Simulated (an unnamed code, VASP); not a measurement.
# Te2Pt in two plane-wave programs, part 2 of 2

Aim: how closely do two programs agree when they are given the same cell, functional and k mesh? The cell is taken from a series of runs on this material, whose earlier steps may have relaxed, scaled, displaced or heated it; both programs get it as it stands.

VASP 6.6.1 and the unnamed code.

So far: Set-up; VASP: zone-centre phonons, PBE.

### Step 3. The unnamed code: zone-centre phonons, PBE

Level of this step: the unnamed code beside VASP: Kohn-Sham DFT, plane waves, PBE (unnamed code).

The unnamed code runs on its PAW soft_1 files.

The same cell, functional, mesh and smearing now go to the unnamed code, which takes its cutoff from its data sets.

The input, input.yaml:

```yaml
crystal:
  lattice:
    - [3.9816489193, 0.0, 0.0]
    - [-1.9908244597, 3.3805971697, 0.0]
    - [0.0, 0.0, 31.0]
  atoms:
    - { symbol: Pt, position: [0.3306797994, 0.6613595987, 0.3225806452] }
    - { symbol: Te, position: [0.6679934336, 0.3359868673, 0.3718007882] }
    - { symbol: Te, position: [0.6679934336, 0.3359868673, 0.2733605022] }
  periodic: [true, true, false]
kpoints:
  mp_grid: { grid: [12, 12, 1] }
hamiltonian:
  xc: pbe
  pseudopotentials: { kind: paw, paw: { folder: soft_1 } }
scf:
  occupations: { method: methfessel_paxton, width: 0.2 }
output:
  eigenvalues: true
phonons:
  method: dfpt
```

Started as:

```
$ dft run input.yaml --threads 4 --pin off --max-ram 16384MiB --backend cpu --events-out ev --progress --plain --runs-dir out
```

Numbers of over 12 decimals in the logs are rounded to 6 here.

The program printed:

```text
Warning: crystal.symmetry: narrowed to the stabiliser of the run's FFT grids — unitary ops 4 → 2. A phonons.method: dfpt run fills in the rows of the dynamical matrix that it does not solve by its symmetry operations, which is exact only for operations that map its FFT grids onto themselves: filled in by any other, the frequencies could depend on the order in which like atoms are typed, or, by more than the grids' own error, on where the crystal sits among the grids' points. Excluded: 2 operations. The run can therefore solve more perturbations, solve them on more k-points, or both, and cost more. [rest of the remark cut]
Engine: dft, aarch64-unknown-linux-gnu
Pseudopotentials: kind: paw
Pseudopotential: Pt, paw, valence charge 18, recommended cutoff 420 eV (normal), soft_1/Pt.paw
Pseudopotential: Te, paw, valence charge 16, recommended cutoff 420 eV (normal), soft_1/Te.paw
Functional definition: PBE
  parameter kappa = 0.804
  parameter beta = 0.066725
  exchange = pbe_x(kappa = kappa, mu = beta*pi^2/3)
  correlation = pbe_c(beta = beta)
Crystal: 3 atoms, lattice volume = 417.271 Å³
Basis set: ecut = 420 eV, 8259 PW (Γ), exchange–correlation on 54×54×432 points (8 copies of the dense FFT grid, shifted against one another)
Bands: 30, of which v1, the nominal top of the filled ones, is band 25 counted from 1 (24 counted from 0)
Symmetry: 4 space group operations
k-points: 43 of 144 (irreducible under 2 space group operations, time reversal used)
Non-local potential: Pt, projectors of the file, l = 0: 3, l = 1: 2, l = 2: 2, l = 3: 1
Non-local potential: Te, projectors of the file, l = 0: 2, l = 1: 2, l = 2: 2, l = 3: 1
PAW form: soft (Blöchl's): semilocal exchange-correlation on the pseudo side does not see the compensation charge
PAW one-centre angular grid: Pt, 590 points (default); XC on 64 Gauss nodes
PAW one-centre angular grid: Te, 590 points (default); XC on 64 Gauss nodes
Initial density: superposition of atomic densities (neutral atoms: chi_scale 0, normalization atom)
Initial wavefunctions: pseudopotential atomic-orbital guess
Functional: x = pbe(κ = 0.804, μ = 0.219515), c = pbe(β = 0.066725)
iter 1 solved again at ethr=2.47e-3 eV; its pass at ethr=3.10e-3 eV (dr2=1.24e0 eV) is discarded
SCF iter   1: F=—  HF=-26485.289598 eV  |F-HF|=—  |Δ(HF+E_count)|=         —  Δρ=1.90e-2  dr2=1.25e0  ethr=2.47e-3  ⟨swp⟩=1.6  Hψ=10478  notcnv=0
preconditioner: auto → LDOS  [metal: Δε(μ)=0.014 eV  Ē_g=7.978 eV  σ=0.200 eV  W_gap=0.06  n_scr=48 (ndim 8)  ℏωp=8.5 eV  f_vac=0.767  D(μ)=2.49/eV (n_scr^D=10)  β→1.0]
SCF iter   2: F=—  HF=-26485.072013 eV  |F-HF|=—  |Δ(HF+E_count)|=   2.18e-1  S|Δr|=    0.00e0  Δρ=7.76e-3  dr2=2.38e-1  ethr=2.47e-3  ⟨swp⟩=3.7  Hψ=3280  notcnv=0
SCF iter   3: F=—  HF=-26485.006027 eV  |F-HF|=—  |Δ(HF+E_count)|=   6.60e-2  S|Δr|=    0.00e0  Δρ=2.10e-3  dr2=2.62e-2  ethr=4.75e-4  ⟨swp⟩=3.0  Hψ=3346  notcnv=0  defer=2
SCF iter   4: F=—  HF=-26484.999578 eV  |F-HF|=—  |Δ(HF+E_count)|=   6.45e-3  S|Δr|=    0.00e0  Δρ=5.04e-4  dr2=1.26e-3  ethr=5.24e-5  ⟨swp⟩=3.0  Hψ=2687  notcnv=0  defer=2
SCF iter   5: F=—  HF=-26484.999479 eV  |F-HF|=—  |Δ(HF+E_count)|=   9.84e-5  S|Δr|=    0.00e0  Δρ=1.19e-4  dr2=1.76e-4  ethr=2.53e-6  ⟨swp⟩=3.0  Hψ=2780  notcnv=0  defer=2
SCF iter   6: F=—  HF=-26484.999520 eV  |F-HF|=—  |Δ(HF+E_count)|=   4.09e-5  S|Δr|=    0.00e0  Δρ=3.47e-5  dr2=1.32e-5  ethr=3.52e-7  ⟨swp⟩=3.0  Hψ=2177  notcnv=0  defer=2
SCF iter   7: F=—  HF=-26484.999508 eV  |F-HF|=—  |Δ(HF+E_count)|=   1.23e-5  S|Δr|=    0.00e0  Δρ=1.27e-5  dr2=2.26e-6  ethr=2.65e-8  ⟨swp⟩=3.2  Hψ=2720  notcnv=0  defer=2
SCF iter   8: F=—  HF=-26484.999620 eV  |F-HF|=—  |Δ(HF+E_count)|=   1.12e-4  S|Δr|=    0.00e0  Δρ=3.58e-6  dr2=1.29e-7  ethr=4.53e-9  ⟨swp⟩=3.9  Hψ=2830  notcnv=0  defer=2
SCF iter   9: F=—  HF=-26484.999620 eV  |F-HF|=—  |Δ(HF+E_count)|=   1.26e-7  S|Δr|=    0.00e0  Δρ=9.14e-7  dr2=3.86e-9  ethr=2.59e-10  ⟨swp⟩=3.7  Hψ=2704  notcnv=0  defer=2
SCF iter  10: F=—  HF=-26484.999620 eV  |F-HF|=—  |Δ(HF+E_count)|=   1.64e-8  S|Δr|=    0.00e0  Δρ=2.75e-7  dr2=4.23e-10  ethr=7.71e-12  ⟨swp⟩=3.5  Hψ=3001  notcnv=0  defer=2
SCF iter  11: F=—  HF=-26484.999620 eV  |F-HF|=—  |Δ(HF+E_count)|=   2.05e-9  S|Δr|=    0.00e0  Δρ=8.94e-8  dr2=5.10e-11  ethr=1.00e-12  ⟨swp⟩=3.0  Hψ=2675  notcnv=0  defer=2
SCF iter  12: F=-26484.999620 eV  HF=-26484.999620 eV  |F-HF|=2.11e-10  |Δ(HF+E_count)|=  6.18e-10  S|Δr|=    0.00e0  Δρ=3.58e-8  dr2=9.48e-12  ethr=1.00e-12  ⟨swp⟩=15.9  Hψ=9816  notcnv=0
SCF 1 converged in 12 iterations: F = -26484.999620 eV  dr2 = 9.48e-12
  greatest PAW one-centre occupation: 1.000 electrons in one spin orbital (limit 2), on the Pt atom at site 0 (counted from 0), in its partial waves of l = 0
DFPT response loops at Γ: preconditioner auto → none (partly filled bands, converged f_vac=0.769); β = 0.50; Broyden in place of MSR1
SCF converged after 12 iterations
Stability not checked: this state was not tested for a lower state beside it, because cold or Methfessel-Paxton smearing, or corrected tetrahedra, fill the levels in a way that the test cannot read (fill_not_monotonic; see scf.lower_state_search)
Free energy (F): -26484.999620 eV
Harris-Foulkes:  -26484.999620 eV  (|F-HF|=2.11e-10)
Internal energy: -26484.993544 eV  (E = F + TS)
E sigma→0 (E₀):  -26484.998101 eV
Entropy (-TS):   -0.006076 eV (-2.025 meV/atom)
Fermi energy:    -4.022326 eV
Step filling:    the computed levels leave a gap of 0.0084 eV = 0.0 smearing widths at the electron count; against every level under it full and every level over it empty, smearing changes F+E_penalty+E_count by -1.613 meV and its σ→0 estimate by -0.094 meV
--- Per-component energies (eV) ---
  E_band       = -1584.167681
  E_kinetic    = 940.431163
  E_local      = -110052.412913  (includes V_loc(G=0)·N_el)
  E_nonlocal   = 333.786158
  E_hartree    = 54387.074064
  E_xc         = -476.441619
  E_vxc        = -473.970733  (∫ρ·V_xc dr)
  E_paw        = -18824.529898  (= ΣΔE_a)
  E_vpaw       = -1106.150814  (= ΣTr[D̂ρ^β])
  E_aug_tail   = 0.001273  (compensation charges beyond the density's cutoff)
  E_ewald      = 47207.098229
  E_smearing   = -0.006076  (= −TS)
  E_closure    = 0.000000  (closes the sum)
  Σ components = -26484.999620   (vs F -26484.999620, Δ=0.00e0)
--- Band table (eV; the first three rows and the last of 43) ---
  k-point 0: bands = [... 21 lower, -6.6856, -5.1655, -3.3915, -3.2474, -3.2407, -3.2157, -1.7330 (-1.7330°), -0.5181, ... 1 higher]
  k-point 1: bands = [... 21 lower, -6.7413, -5.0866, -3.7015, -3.5833, -3.5818, -3.2076, -1.2665 (-1.2665°), -0.4243, ... 1 higher]
  k-point 2: bands = [... 21 lower, -6.9152, -5.0434, -4.4687, -4.0876, -4.0522, -3.1243, -0.7157 (-0.7158°), -0.2021, ... 1 higher]
  k-point 42: bands = [... 21 lower, -7.4996, -6.8644, -6.5744, -5.4125, -3.9174, -2.8205, -0.8071, 0.6776, ... 1 higher]
  ° read free of the cell's end (the report's vacuum.weakly_bound_levels)
--- Phonons (Γ-DFPT): 9 representative perturbations + reference, on 43 of 144 k-points (Σ response iterations 43) ---
  ASR residual: 1.348e-4 → 0.000e0 eV/Å²; symmetrization residual: 2.996e-5 eV/Å²
  The last average, over the group as it would stand without the narrowing to the FFT grids, took up to 1.120e-5 eV/Å² of the zone centre's force constants
  ASR residual per site (eV/Å²): 1.35e-4 1.50e-5 3.10e-5
  Γ frequencies (cm⁻¹): 0.00 0.00 0.00 86.73 87.53 110.18 110.89 115.38 153.24
  non-analytic LO–TO correction: not included (Born effective charges unavailable; polar crystals: no LO–TO splitting at Γ)
```

The job ended after 3.3 min (4 threads of Arm Neoverse V1, shared host; peak memory 2 GiB).

### Step 4. Side by side

Known differences besides the potentials themselves: the unnamed code cuts the interaction across the vacuum, VASP repeats the sheet without a dipole correction; the data sets hold 50 valence electrons in the unnamed code (on its PAW soft_1 files) and 22 in VASP; the cutoff is 420 eV in the unnamed code and 500 eV in VASP. Total energies have different zeros and are not compared.

Compared:

```tsv
quantity	unnamed code	VASP	difference
optical mode 1 (cm⁻¹)	86.7	86.6	+0.12 %
optical mode 2 (cm⁻¹)	87.5	87.5	+0.00 %
optical mode 3 (cm⁻¹)	110.2	110.3	-0.15 %
optical mode 4 (cm⁻¹)	110.9	111.1	-0.17 %
optical mode 5 (cm⁻¹)	115.4	115.0	+0.30 %
optical mode 6 (cm⁻¹)	153.2	154.0	-0.51 %
```

Modes are paired by rising frequency, not by their patterns, so a pair may set unlike modes beside each other; they are those without the splitting of longitudinal modes. Where the cell holds vacuum, a pressure given here is an average over it and none of the material.

### Step 5. Summary of results

| Quantity | Value |
| --- | --- |
| r.m.s. difference of the optical zone-centre modes, each program's sorted by frequency (zone-centre phonons, PBE) | 0.37 cm⁻¹ |
| difference in optical mode 6 (zone-centre phonons, PBE) | -0.5 % |

**Reading.** The r.m.s. difference of the optical zone-centre modes, each program's sorted by frequency is 0.37 cm⁻¹ (zone-centre phonons, PBE). The data sets hold unlike numbers of valence electrons (50 in the unnamed code and 22 in VASP), so part of the differences may come from the potentials. Among the rows given in per cent, the largest difference of the zone-centre phonons, PBE pair is in optical mode 6, -0.5 %. How closely two codes agree says nothing of how well the functional describes the real material.

[Lines on the potential files, build, host, timing and source positions are cut from VASP's logs without a mark.]

[Logs are printed without paths, hosts, clocks, repeated set-up lines and the standing remarks that a program may print on its own settings, such as how far it seeks lower states.]

[Hosts, paths, dates, database ids (printed as entryN), source tags and the programs' standing remarks are cut or masked in the printed files.]

[VASP runs that did not converge can be left out without a line of their own.]
